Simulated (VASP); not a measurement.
VASP runs on ScB2Ir3 (space group P6/mmm) share one base input (LDA (Ceperley-Alder, Perdew-Zunger), plane waves, VASP's LDA PAW potentials (set 64)) and change the settings named in each case.

File POSCAR:
```
ScB2Ir3
1.0
  5.4296700000   0.0000000000   0.0000000000
 -2.7148350000   4.7022320000   0.0000000000
  0.0000000000   0.0000000000   3.0440100000
Sc B Ir
1 2 3
Cart
  0.0000000000   0.0000000000   1.5220050000
 -0.0000027148   3.1348229007   1.5220050000
  2.7148377148   1.5674090993   1.5220050000
 -1.3574175000   2.3511160000   0.0000000000
  2.7148350000   0.0000000000   0.0000000000
  1.3574175000   2.3511160000   0.0000000000
```

File KPOINTS:
```
Regular mesh
0
G
8 8 13
0 0 0
```

INCAR:
```
SYSTEM = ScB2Ir3
PREC = Accurate; ENCUT = 400; LREAL = F
LASPH = T
EDIFF = 1E-6; NELM = 100; ALGO = Normal
LMAXMIX = 6
ISMEAR = -1; SIGMA = 0.1
ISIF = 2
LWAVE = F; LCHARG = F
```

POTCAR, in this order: Sc_sv B Ir (LDA.64 set). Program: vasp_std.

```tsv
change	E(σ→0) (eV/atom)	pressure (GPa)	−TS (eV)
base run	-9.3748	-7.80	-0.0787
GGA = PS, POTCAR Sc_sv B Ir (PBE.64 set)	-8.9761	-3.63	-0.0759
GGA_COMPAT = .FALSE., LNONCOLLINEAR = .TRUE., LSORBIT = .TRUE., MAGMOM = 0.0 0.0 0.0 0.0 0.0 0.0 0.0 0.0 0.0 0.0 0.0 0.0 0.0 0.0 0.0 0.0 0.0 0.0, program vasp_ncl	-9.5511	-7.62	-0.0847
KPOINTS 2×2×3 Γ-centred mesh	-9.4390	-10.16	-0.1116
```
 Energies of different potentials or functionals have different zeros.   At this cut-off the pressure may carry a Pulay error.

The structure comes from a computed database's ScB2Ir3 entry (P6/mmm); how it stands against other phases isn't given here. The cell was not relaxed at this level.
